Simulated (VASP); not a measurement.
Data:

```
AuCu3
1.0
    3.77750     0.00000     0.00000
    0.00000     3.73972     0.00000
    0.00000     0.00000     3.77750
Cu Au
3 1
Direct
  0.00000   0.50000   0.50000
  0.50000   0.00000   0.50000
  0.50000   0.50000   0.00000
  0.00000   0.00000   0.00000
```

Method: PBE GGA, VASP's PBE PAW potentials (set 64) (plane waves; VASP). Run with 480 eV cut-off, 8×8×8 Γ-centred mesh, first-order Methfessel-Paxton smearing of 0.10 eV, potentials Cu Au.

Problem. Give the stress tensor in GPa (positive for a compressed cell).

Solution. 
```
2.02  0.00  0.00
0.00  2.60  0.00
0.00  0.00  2.02
```
The pressure is its mean diagonal, 2.21 GPa.

The compound is Cu3Au in the L1_2 structure. This cell was strained or had an atom moved on purpose.
